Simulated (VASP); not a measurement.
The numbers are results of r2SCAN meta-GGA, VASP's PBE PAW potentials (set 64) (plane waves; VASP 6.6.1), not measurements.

VASP input:

**INCAR**
```
SYSTEM = C
PREC = Accurate
ENCUT = 520
EDIFF = 1E-7
NELM = 100
ALGO = Normal
LREAL = .FALSE.
LASPH = .TRUE.
ISMEAR = 0
SIGMA = 0.01
METAGGA = R2SCAN
LMIXTAU = .TRUE.
LWAVE = .FALSE.
LCHARG = .FALSE.
LOPTICS = .TRUE.
NBANDS = 24
NEDOS = 1001
CSHIFT = 0.1
```

**KPOINTS**
```
kpoints
0
gamma
 16 16 1
0 0 0
```

File POSCAR:
```
C
32.1552990
  0.0764428491   0.0000000000   0.0000000000
 -0.0382214245   0.0662014616   0.0000000000
  0.0000000000   0.0000000000   0.4999999994
C
2
Direct
  0.0000000000   0.0000000000   0.5000000000
  0.6666670000   0.3333330000   0.5000000000
```

POTCAR, in this order: C (PBE.64 set). Program: vasp_std.

Output of the run:

**OSZICAR**
```
       N       E                     dE             d eps       ncg     rms          rms(c)
DAV:   1     0.271520644079E+02    0.27152E+02   -0.30407E+03  1456   0.249E+02
DAV:   2    -0.209659951736E+02   -0.48118E+02   -0.46349E+02  2032   0.807E+01
DAV:   3    -0.228161573900E+02   -0.18502E+01   -0.18422E+01  1920   0.140E+01
DAV:   4    -0.228319557425E+02   -0.15798E-01   -0.15797E-01  1600   0.163E+00
DAV:   5    -0.228321666228E+02   -0.21088E-03   -0.21088E-03  1912   0.164E-01    0.585E+00
DAV:   6    -0.212762962816E+02    0.15559E+01   -0.67656E-01  1776   0.258E+00    0.428E+00
DAV:   7    -0.195256279082E+02    0.17507E+01   -0.20359E-01  1856   0.167E+00    0.998E-01
DAV:   8    -0.205358694743E+02   -0.10102E+01   -0.39062E-01  1784   0.206E+00    0.111E+00
DAV:   9    -0.203556768338E+02    0.18019E+00   -0.30203E-02  1800   0.659E-01    0.419E-01
DAV:  10    -0.198973166950E+02    0.45836E+00   -0.60508E-02  1768   0.948E-01    0.144E-01
DAV:  11    -0.199102424923E+02   -0.12926E-01   -0.17347E-03  1600   0.201E-01    0.143E-01
DAV:  12    -0.199086807620E+02    0.15617E-02   -0.19896E-04  1592   0.657E-02    0.107E-01
DAV:  13    -0.198292335152E+02    0.79447E-01   -0.15707E-02  1728   0.468E-01    0.207E-01
DAV:  14    -0.198147179483E+02    0.14516E-01   -0.74653E-04  1648   0.108E-01    0.206E-01
DAV:  15    -0.198195924677E+02   -0.48745E-02   -0.11995E-02  1672   0.429E-01    0.239E-01
DAV:  16    -0.198380323863E+02   -0.18440E-01   -0.68887E-03  1616   0.337E-01    0.125E-01
DAV:  17    -0.198408944626E+02   -0.28621E-02   -0.38665E-04  1552   0.796E-02    0.579E-02
DAV:  18    -0.198401168615E+02    0.77760E-03   -0.18913E-03  1704   0.172E-01    0.428E-02
DAV:  19    -0.198462135526E+02   -0.60967E-02   -0.31151E-03  1648   0.241E-01    0.989E-02
DAV:  20    -0.198473458543E+02   -0.11323E-02   -0.10828E-04  1768   0.531E-02    0.101E-01
DAV:  21    -0.198439900463E+02    0.33558E-02   -0.88504E-05  1584   0.453E-02    0.963E-02
DAV:  22    -0.198439631877E+02    0.26859E-04   -0.17431E-03  1456   0.239E-01    0.339E-02
DAV:  23    -0.198426653010E+02    0.12979E-02   -0.20943E-04  1584   0.902E-02    0.226E-02
DAV:  24    -0.198426388988E+02    0.26402E-04   -0.66742E-05  1520   0.442E-02    0.167E-02
DAV:  25    -0.198439380575E+02   -0.12992E-02   -0.10284E-03  1440   0.160E-01    0.703E-03
DAV:  26    -0.198439737263E+02   -0.35669E-04   -0.24001E-05  1784   0.260E-02    0.715E-03
DAV:  27    -0.198439293762E+02    0.44350E-04   -0.60654E-07  1696   0.404E-03    0.720E-03
DAV:  28    -0.198440666359E+02   -0.13726E-03   -0.41662E-05  1464   0.338E-02    0.603E-03
DAV:  29    -0.198444257049E+02   -0.35907E-03   -0.28625E-04  1448   0.636E-02    0.250E-03
DAV:  30    -0.198444677080E+02   -0.42003E-04   -0.49565E-06  1576   0.101E-02    0.240E-03
DAV:  31    -0.198444544738E+02    0.13234E-04   -0.70506E-07  1800   0.455E-03    0.226E-03
DAV:  32    -0.198445343500E+02   -0.79876E-04   -0.76500E-06  1648   0.100E-02    0.162E-03
DAV:  33    -0.198445345203E+02   -0.17033E-06   -0.15175E-07  1464   0.182E-03    0.130E-03
DAV:  34    -0.198445316210E+02    0.28993E-05   -0.22185E-07  1520   0.190E-03    0.520E-04
DAV:  35    -0.198445321178E+02   -0.49680E-06   -0.11433E-07  1472   0.164E-03    0.346E-04
DAV:  36    -0.198445356947E+02   -0.35769E-05   -0.16637E-07  1800   0.156E-03    0.198E-04
DAV:  37    -0.198445363382E+02   -0.64352E-06   -0.12535E-08  1640   0.442E-04    0.112E-04
DAV:  38    -0.198445375416E+02   -0.12033E-05   -0.33215E-08  1560   0.651E-04    0.613E-05
DAV:  39    -0.198445379531E+02   -0.41155E-06   -0.11179E-08  1456   0.465E-04    0.380E-05
DAV:  40    -0.198445379913E+02   -0.38221E-07   -0.14172E-08  1456   0.587E-04
   1 F= -.19844538E+02 E0= -.19844538E+02  d E =-.106486E-14
 imaginary and real dielectric function
```

OUTCAR:
```
------------------------ aborting loop because EDIFF is reached ----------------------------------------
  FORCE on cell =-STRESS in cart. coord.  units (eV):
  Direction    XX          YY          ZZ          XY          YZ          ZX
  --------------------------------------------------------------------------------------
  Total       -0.0134517     -0.0134517     -0.0128625      0.0000000     -0.0000000     -0.0000000
  in kB       -0.2561863     -0.2561864     -0.2449648      0.0000000     -0.0000000     -0.0000000
  external PRESSURE =      -0.2524458 kB  Pullay stress =       0.0000000 kB
  volume of cell :       84.13
      direct lattice vectors                 reciprocal lattice vectors
     2.458042668  0.000000000  0.000000000     0.406827763  0.234882075  0.000000000
    -1.229021334  2.128727792  0.000000000     0.000000000  0.469764149  0.000000000
     0.000000000  0.000000000 16.077649481     0.000000000  0.000000000  0.062198147
 POSITION                                       TOTAL-FORCE (eV/Angst)
 -----------------------------------------------------------------------------------
      0.00000      0.00000      8.03882         0.000000      0.000000      0.000000
      1.22902      0.70958      8.03882        -0.000000      0.000000      0.000000
 -----------------------------------------------------------------------------------
    total drift:                               -0.000231      0.000133      0.000000
  FREE ENERGIE OF THE ION-ELECTRON SYSTEM (eV)
  ---------------------------------------------------
  free  energy   TOTEN  =       -19.8445379913 eV

  energy  without entropy=      -19.8445379913  energy(sigma->0) =      -19.84453799

 plasma frequency squared (from intraband transitions) (eV^2)
  --------------------------------------------------------------------------------------
       0.000      -0.000      -0.000
      -0.000       0.000       0.000
       0.000      -0.000       0.000

 plasma frequency squared (from interband transitions, int dw w eps(2)(w)) (eV^2)
  --------------------------------------------------------------------------------------
     110.867       0.000      -0.000       0.000      -0.000       0.000
      -0.000      -0.000     110.867       0.000       0.000      -0.000
      -0.000      -0.000       0.000       0.000      86.588       0.000
```
(Selected blocks of OUTCAR.)

The cell holds a wide vacuum, so values per volume refer to the whole cell. The sheet is graphene, whose bands touch at K. The 16×16 mesh misses that point, so the run treats the sheet as gapped, and its low-energy dielectric response is not converged. For a meta-GGA without LPEAD the optical matrix elements miss the non-local part of the potential, so intensities are approximate.

The cell is a sheet with vacuum, built from a generated structure.
